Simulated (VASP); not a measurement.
# LiAuF3 (Pm-3m) in VASP: notebook

Runs on LiAuF3. Level: PBEsol+D4. Tasks: single point.

Everything below comes from runs of VASP 6.6.1. Logs are shortened: lines on timing, memory, paths and dates and some standing lists are left out, and cuts for length are marked.

## (1) The cell of the first run

Symmetry: Pm-3m, No. 221, cubic system. The conventional cell has a = 4.310 Å, b = 4.310 Å, c = 4.310 Å, α = 90.00°, β = 90.00°, γ = 90.00°. Li (site symmetry m-3m) has 12 F at 3.05 Å and 8 Au at 3.73 Å within 4.0 Å. Within 2.9 Å of Au (site symmetry m-3m) lie 6 F at 2.15 Å. F (site symmetry 4/mmm) has 2 Au at 2.15 Å within 2.9 Å.

## (2) Single point, PBEsol+D4

INCAR

```
PREC = Accurate
ENCUT = 520
EDIFF = 1E-6
ISMEAR = 1
SIGMA = 0.1
LREAL = F
LASPH = T
NELM = 100
ALGO = Normal
ISIF = 2
LWAVE = F
LCHARG = T
GGA = PS
IVDW = 13
LELF = T
LVHAR = T
NBANDS = 26
```

KPOINTS

```
regular mesh
0
Gamma
  4 4 4
```

POSCAR

```
LiAuF3
1.0
    4.3095705849      0.0000000000      0.0000000000
    0.0000000000      4.3095705849      0.0000000000
    0.0000000000      0.0000000000      4.3095705849
Li Au F
1 1 3
Direct
    0.0000000000      0.0000000000      0.0000000000
    0.5000000000      0.5000000000      0.5000000000
    0.5000000000      0.5000000000      0.0000000000
    0.0000000000      0.5000000000      0.5000000000
    0.5000000000      0.0000000000      0.5000000000
```

Potentials or basis: VASP PAW PBE potentials, release 64 (Li_sv, Au, F).

On the command line:

```bash
$ cat potpaw_PBE.64/Li_sv/POTCAR potpaw_PBE.64/Au/POTCAR potpaw_PBE.64/F/POTCAR > POTCAR
$ mpirun -np 1 vasp_std > vasp.out
```

OUTCAR:

```text
PREC = Accurate
   ENCUT = 520
   EDIFF = 1E-6
   ISMEAR = 1
   LREAL = F
   LASPH = T
   NELM = 100
   ISIF = 2
   GGA = PS
   IVDW = 13

 ion  position               nearest neighbor table
   1  0.000  0.000  0.000-
   2  0.500  0.500  0.500-   3 2.15   4 2.15   5 2.15   3 2.15   5 2.15   4 2.15
   3  0.500  0.500  0.000-   2 2.15   2 2.15
   4  0.000  0.500  0.500-   2 2.15   2 2.15
   5  0.500  0.000  0.500-   2 2.15   2 2.15

  LATTYP: Found a simple cubic cell.
 ALAT       =     4.3095705849

  Lattice vectors:

 A1 = (   4.3095705849,   0.0000000000,   0.0000000000)
 A2 = (   0.0000000000,   4.3095705849,   0.0000000000)
 A3 = (   0.0000000000,   0.0000000000,   4.3095705849)

Analysis of symmetry for initial positions (statically):
=====================================================================
 Subroutine PRICEL returns:
 Original cell was already a primitive cell.

 Routine SETGRP: Setting up the symmetry group for a
 simple cubic supercell.

 Subroutine GETGRP returns: Found 48 space group operations
 (whereof 48 operations were pure point group operations)
 out of a pool of 48 trial point group operations.

The static configuration has the point symmetry O_h .

Analysis of symmetry for dynamics (positions and initial velocities):
=====================================================================
 Subroutine PRICEL returns:
 Original cell was already a primitive cell.

 Routine SETGRP: Setting up the symmetry group for a
 simple cubic supercell.

 Subroutine GETGRP returns: Found 48 space group operations
 (whereof 48 operations were pure point group operations)
 out of a pool of 48 trial point group operations.

The dynamic configuration has the point symmetry O_h .

 Subroutine INISYM returns: Found 48 space group operations
 (whereof 48 operations are pure point group operations),
 and found     1 'primitive' translations

----------------------------------------------------------------------------------------

                                     Primitive cell

  volume of cell :      80.0391

  direct lattice vectors                    reciprocal lattice vectors
     4.309570585  0.000000000  0.000000000     0.232041680  0.000000000  0.000000000
     0.000000000  4.309570585  0.000000000     0.000000000  0.232041680  0.000000000
     0.000000000  0.000000000  4.309570585     0.000000000  0.000000000  0.232041680

[... 73 lines left out ...]
   NELM   =    100;   NELMIN=  2; NELMDL= -5     # of ELM steps
   EDIFF  = 0.1E-05   stopping-criterion for ELM
   LREAL  =      F    real-space projection
   EDIFFG = 0.1E-04   stopping-criterion for IOM
   NSW    =      0    number of steps for IOM
   IBRION =     -1    ionic relax: 0-MD 1-quasi-New 2-CG
   NFREE  =      0    steps in history (QN), initial steepest desc. (CG)
   ISIF   =      2    stress and relaxation
   ISYM   =      2    0-nonsym 1-usesym 2-fastsym
   POTIM  = 0.5000    time-step for ionic-motion
   TEBEG  =    0.0;   TEEND  =   0.0 temperature during run
   PSTRESS=    0.0 pullay stress
   NELECT =      35.0000    total number of electrons
   NUPDOWN=      -1.0000    fix difference up-down
   EMIN   =  10.00;   EMAX   =-10.00  energy-range for DOS
   EFERMI =   0.00;   METHOD = LEGACY
   ISMEAR =     1;   SIGMA  =   0.10  broadening in eV -4-tet -1-fermi 0-gaus
   EFERMI_NEDOS =   21; number of points for ismear=-14 and -15
   IALGO  =     38    algorithm
   IMIX   =      4    mixing-type and parameters
     AMIX     =   0.40;   BMIX     =  1.00
     AMIX_MAG =   1.60;   BMIX_MAG =  1.00
  volume/ion in A,a.u.               =      16.01       108.03
  Fermi-wavevector in a.u.,A,eV,Ry     =   1.242597  2.348167 21.008027  1.544046
  Thomas-Fermi vector in A             =   2.376944
   LORBIT       =      0    0 simple, 1 ext, 2 COOP (PROOUT), +10 PAW based schemes
   GGA     = PS    functional components
   LHFCALC =     F    Hartree Fock is set to
   AEXX    =    0.0000 exact exchange contribution
   IVDW    =    13    specifies the selected vdW correction
   LEPSILON=     F    determine dielectric tensor
   LRPA    =     F    only Hartree local field effects (RPA)
 non-spin polarized calculation
 Methfessel and Paxton  Order N= 1 SIGMA  =   0.10
  energy-cutoff  :      520.00
  volume of cell :       80.04
 maximum number of plane-waves:      2176
   NGX = 17   NGY = 17   NGZ = 17

 number of electron      34.9999951 magnetization

 Free energy of the ion-electron system (eV)
  ---------------------------------------------------
  ext. energy  EPLUGINS =         0.00000000
  ---------------------------------------------------
  free energy    TOTEN  =       -18.02933480 eV

  energy without entropy =      -18.02583458  energy(sigma->0) =      -18.02816806

 E-fermi :   1.9209     XC(G=0):  -8.5298

 val. band max:        1.6983737351   @ k =   0.5000   0.5000   0.2500
 cond. band min:       1.9520298598   @ k =   0.5000   0.2500   0.0000
 fundamental gap:      0.2536561246
 Fermi energy:         1.9209443270

 k-point     1 :       0.0000    0.0000    0.0000
  band No.  band energies     occupation
      1     -45.7992      2.00000
      2     -21.7135      2.00000
      3     -21.3587      2.00000
      4     -21.3587      2.00000
      5      -4.1923      2.00000
      6      -4.1923      2.00000
[... 279 lines left out ...]
     25       9.2555      0.00000
     26       9.2555      0.00000

------------------------ aborting loop because EDIFF is reached ----------------------------------------

  DFT-D4 for vdW energy calculation

  Edisp (eV):   -0.74190

  FORCE on cell =-STRESS in cart. coord.  units (eV):
  Direction    XX          YY          ZZ          XY          YZ          ZX
  --------------------------------------------------------------------------------------
  -------------------------------------------------------------------------------------
  Total       0.95374     0.95374     0.95374    -0.00000     0.00000    -0.00000
  in kB      19.09139    19.09139    19.09139    -0.00000     0.00000    -0.00000
  external pressure =       19.09 kB  Pullay stress =        0.00 kB

 VOLUME and BASIS-vectors are now :
 -----------------------------------------------------------------------------
  energy-cutoff  :      520.00
  volume of cell :       80.04
      direct lattice vectors                 reciprocal lattice vectors
     4.309570585  0.000000000  0.000000000     0.232041680  0.000000000  0.000000000
     0.000000000  4.309570585  0.000000000     0.000000000  0.232041680  0.000000000
     0.000000000  0.000000000  4.309570585     0.000000000  0.000000000  0.232041680

 POSITION                                       TOTAL-FORCE (eV/Angst)
 -----------------------------------------------------------------------------------
      0.00000      0.00000      0.00000         0.000000      0.000000      0.000000
      2.15479      2.15479      2.15479         0.000000      0.000000      0.000000
      2.15479      2.15479      0.00000         0.000000      0.000000      0.000000
      0.00000      2.15479      2.15479         0.000000      0.000000      0.000000
      2.15479      0.00000      2.15479         0.000000      0.000000      0.000000
 -----------------------------------------------------------------------------------
    total drift:                                0.000000     -0.000000     -0.000000

  FREE ENERGIE OF THE ION-ELECTRON SYSTEM (eV)
  ---------------------------------------------------
  free  energy   TOTEN  =       -18.7712354673 eV

  energy  without entropy=      -18.7677352469  energy(sigma->0) =      -18.77006873
```

OSZICAR:

```text
N       E                     dE             d eps       ncg     rms          rms(c)
DAV:   1     0.239092746019E+03    0.23909E+03   -0.17606E+04   520   0.128E+03
DAV:   2    -0.582483909748E+01   -0.24492E+03   -0.23383E+03   648   0.300E+02
DAV:   3    -0.198177524203E+02   -0.13993E+02   -0.13874E+02   592   0.731E+01
DAV:   4    -0.204025380179E+02   -0.58479E+00   -0.58283E+00   796   0.109E+01
DAV:   5    -0.204076306708E+02   -0.50927E-02   -0.50926E-02   586   0.103E+00    0.178E+01
DAV:   6    -0.181444862300E+02    0.22631E+01   -0.84155E+00   532   0.245E+01    0.144E+01
DAV:   7    -0.180534939422E+02    0.90992E-01   -0.52315E-01   604   0.662E+00    0.944E+00
DAV:   8    -0.180360425479E+02    0.17451E-01   -0.13933E-01   534   0.327E+00    0.185E+00
DAV:   9    -0.180284481892E+02    0.75944E-02   -0.22129E-02   682   0.112E+00    0.256E-01
DAV:  10    -0.180287878036E+02   -0.33961E-03   -0.20616E-03   622   0.331E-01    0.127E-01
DAV:  11    -0.180293186908E+02   -0.53089E-03   -0.77428E-04   522   0.205E-01    0.142E-02
DAV:  12    -0.180293335786E+02   -0.14888E-04   -0.30613E-05   644   0.411E-02    0.206E-02
DAV:  13    -0.180293347937E+02   -0.12151E-05   -0.65391E-06   618   0.174E-02    0.177E-03
DAV:  14    -0.180293348032E+02   -0.94010E-08   -0.32622E-07   430   0.439E-03
   1 F= -.18771235E+02 E0= -.18770069E+02  d E =-.350022E-02
```

It took 29 s on 1 thread of Intel Xeon 8259CL, shared host; peak memory 0.18 GiB.

Results:

```yaml
Free_energy: -18.7712 eV
Band_gap_on_the_k_mesh: zero (an odd number of electrons rules out a gap without spin polarisation)
Dispersion_energy_per_atom: -0.148 eV
```

Caveat: the k points lie up to 0.36 Å⁻¹ apart, too coarse for converged energies and pressures of a metal; the cutoff is under 1.25 times the usual one of these potentials, so pressure, stress and relaxed cells hold a basis-set (Pulay) error; the PAW data sets were made with another functional, which shifts forces and pressure a little; spin-orbit coupling is left out, which moves the levels of the heavy elements; an odd number of electrons without spin polarisation forces a metal; a magnetic or distorted state may lie lower.

## (3) Single point, PBEsol+D4

This run uses another cell than the first one, of 16.33 Å³/atom.

INCAR

```
ALGO = Normal
EDIFF = 1E-6
ENCUT = 520
GGA = PS
ISIF = 2
ISMEAR = 1
IVDW = 13
LASPH = True
LCHARG = False
LREAL = False
LWAVE = False
NBANDS = 26
NELM = 100
PREC = Accurate
SIGMA = 0.1
```

KPOINTS

```
k-points
0
Gamma
  5 5 5
```

Edit POSCAR of step 2 so:

```diff
@@ -2,5 +2,5 @@
 1.0
-    4.3095705849      0.0000000000      0.0000000000
-    0.0000000000      4.3095705849      0.0000000000
-    0.0000000000      0.0000000000      4.3095705849
+    4.3386901884      0.0000000000      0.0000000000
+    0.0000000000      4.3386901884      0.0000000000
+    0.0000000000      0.0000000000      4.3386901884
 Li Au F
```

Potentials or basis: VASP PAW PBE potentials, release 64 (Li_sv, Au, F).

On the command line:

```bash
$ cat potpaw_PBE.64/Li_sv/POTCAR potpaw_PBE.64/Au/POTCAR potpaw_PBE.64/F/POTCAR > POTCAR
$ mpirun -np 1 vasp_std > vasp.out
```

Wall time 26 s (1 thread of Intel Xeon 8259CL, shared host); peak memory 0.18 GiB.

It converged, with:

```
Free energy                : -18.8847 eV
Band gap on the k mesh     : zero (an odd number of electrons rules out a gap without spin polarisation)
Dispersion energy per atom : -0.146 eV
```

Levels at points of the mesh, in eV from the Fermi level:
| k point | band 14 | band 15 | band 16 | band 17 | band 18 | band 19 | band 20 | band 21 | band 22 | band 23 |
| --- | --- | --- | --- | --- | --- | --- | --- | --- | --- | --- |
| (0.00, 0.00, 0.00) | -3.07 | -3.07 | -3.07 | -2.28 | -2.28 | 0.34 | 5.04 | 7.67 | 7.67 | 7.67 |

Caveat: the cutoff is under 1.25 times the usual one of these potentials, so pressure, stress and relaxed cells hold a basis-set (Pulay) error; the PAW data sets were made with another functional, which shifts forces and pressure a little; spin-orbit coupling is left out, which moves the levels of the heavy elements; an odd number of electrons without spin polarisation forces a metal; a magnetic or distorted state may lie lower.

The gap in the log of VASP goes by the Fermi energy; the results here count the filled bands.